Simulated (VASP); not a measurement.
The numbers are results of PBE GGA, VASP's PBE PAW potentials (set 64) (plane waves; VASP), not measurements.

The input files of a VASP run:

INCAR:
```
! general
SYSTEM = BN
PREC   = Accurate
ENCUT  = 600
LREAL  = .False.
LASPH  = .True.

! electronic loop
EDIFF  = 1E-7   ! SCF stop (eV)
NELM   = 100   ! most electronic steps
ALGO   = Normal   ! blocked Davidson

! smearing
ISMEAR = 0   ! Gaussian
SIGMA  = 0.05   ! width (eV)

! functional
GGA    = PE

! ions
ISIF   = 2

! output
LWAVE  = .False.
LCHARG = .False.
```

File POSCAR:
```
BN
2.5129080
  0.4999936254  -0.8660145191   0.0049999362
  0.4999936254   0.8660145191   0.0049999362
  0.0304361702   0.0000000000   3.0436170151
B N
2 2
Cart
  0.5076026680   0.2886720837   0.7659041900
  0.5228207531  -0.2886720837   2.2877126976
  0.5076026680  -0.2886720837   0.7659041900
  0.5228207531   0.2886720837   2.2877126976
```

**KPOINTS**
```
Automatic mesh
0
Gamma
10 10 4
0 0 0
```

POTCAR, in this order: B N (PBE.64 set). Program: vasp_std.

Output

### OSZICAR
```
       N       E                     dE             d eps       ncg     rms          rms(c)
DAV:   1     0.790866909914E+02    0.79087E+02   -0.88302E+03  2808   0.136E+03
DAV:   2    -0.330100102849E+02   -0.11210E+03   -0.10137E+03  4072   0.286E+02
DAV:   3    -0.387798155125E+02   -0.57698E+01   -0.57301E+01  3572   0.701E+01
DAV:   4    -0.388571050230E+02   -0.77290E-01   -0.77229E-01  3448   0.850E+00
DAV:   5    -0.388584450638E+02   -0.13400E-02   -0.13397E-02  3584   0.113E+00    0.112E+01
DAV:   6    -0.356050290499E+02    0.32534E+01   -0.82192E+00  3360   0.247E+01    0.499E+00
DAV:   7    -0.353048222274E+02    0.30021E+00   -0.51057E-01  3540   0.654E+00    0.312E+00
DAV:   8    -0.352111637418E+02    0.93658E-01   -0.35688E-01  3576   0.454E+00    0.484E-01
DAV:   9    -0.352071831436E+02    0.39806E-02   -0.17167E-02  3336   0.120E+00    0.189E-01
DAV:  10    -0.352087130619E+02   -0.15299E-02   -0.16912E-03  3376   0.360E-01    0.454E-02
DAV:  11    -0.352089078249E+02   -0.19476E-03   -0.24629E-04  3416   0.155E-01    0.277E-02
DAV:  12    -0.352089082438E+02   -0.41888E-06   -0.57616E-05  3332   0.679E-02    0.528E-03
DAV:  13    -0.352089085583E+02   -0.31451E-06   -0.29565E-06  3576   0.152E-02    0.132E-03
DAV:  14    -0.352089087102E+02   -0.15190E-06   -0.26779E-07  3184   0.483E-03    0.506E-04
DAV:  15    -0.352089087063E+02    0.38590E-08   -0.82760E-09  2488   0.900E-04
   1 F= -.35208909E+02 E0= -.35208909E+02  d E =-.948097E-13
```

OUTCAR:
```
------------------------ aborting loop because EDIFF is reached ----------------------------------------
  FORCE on cell =-STRESS in cart. coord.  units (eV):
  Direction    XX          YY          ZZ          XY          YZ          ZX
  --------------------------------------------------------------------------------------
  Total       -0.0852610     -0.0770714      0.0491462      0.0000000      0.0000000     -0.0075437
  in kB       -3.2663668     -2.9526223      1.8828019      0.0000000      0.0000000     -0.2889992
  external PRESSURE =      -1.4453957 kB  Pullay stress =       0.0000000 kB
  volume of cell :       41.82
      direct lattice vectors                 reciprocal lattice vectors
     1.256437981 -2.176214813  0.012564380     0.397990201 -0.229756730 -0.003979902
     1.256437981  2.176214813  0.012564380     0.397990201  0.229756730 -0.003979902
     0.076483296  0.000000000  7.648329546    -0.001307606  0.000000000  0.130760580
  FREE ENERGIE OF THE ION-ELECTRON SYSTEM (eV)
  ---------------------------------------------------
  free  energy   TOTEN  =       -35.2089087063 eV

  energy  without entropy=      -35.2089087063  energy(sigma->0) =      -35.20890871
```
(Selected blocks of OUTCAR.)

Without a dispersion term in the relaxation, distances and binding between the weakly bound layers, chains or molecules are unreliable, and so is what depends on them.

The compound is BN in the hex structure. This cell was strained or had an atom moved on purpose.
